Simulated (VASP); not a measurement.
The cell holds one V (bcc) (211) slab, with vacuum along c, ions free to move until forces fall under 0.03 eV/Å, no reconstruction beyond this cell, dipole correction on.

Data:

```yaml
crystal:
  lattice:
    - [2.59325, 0.00000, 0.00000]
    - [0.00000, 4.23476, 0.00000]
    - [0.00000, 0.00000, 24.60367]
  atoms:
    - { symbol: V, position: [0.26448, 0.75000, 0.33438] }
    - { symbol: V, position: [0.65629, 0.25000, 0.37681] }
    - { symbol: V, position: [0.97937, 0.75000, 0.42517] }
    - { symbol: V, position: [0.31776, 0.25000, 0.47698] }
    - { symbol: V, position: [0.68224, 0.75000, 0.52302] }
    - { symbol: V, position: [0.02063, 0.25000, 0.57483] }
    - { symbol: V, position: [0.34371, 0.75000, 0.62319] }
    - { symbol: V, position: [0.73552, 0.25000, 0.66562] }
```

The numbers are results of PBE GGA, VASP's PBE PAW potentials (set 64) (plane waves; VASP), not measurements. Run with 400 eV cut-off, 11×7×1 Γ-centred mesh, first-order Methfessel-Paxton smearing of 0.10 eV, potentials V_sv.

Slab and bulk use different k-meshes, so the surface energy is good to a few per cent at best.

```
Quantity                                                     Value
------------------------  ----------------------------------------
surface energy                                           2.69 J/m²
work function                                              3.94 eV
band gap (on the k-mesh)  none (metal, semimetal or under 0.01 eV)
```

The cell is a thin slab with vacuum, built from V (bcc): (211) face. The run is not spin-polarised, so no magnetic state was tried.
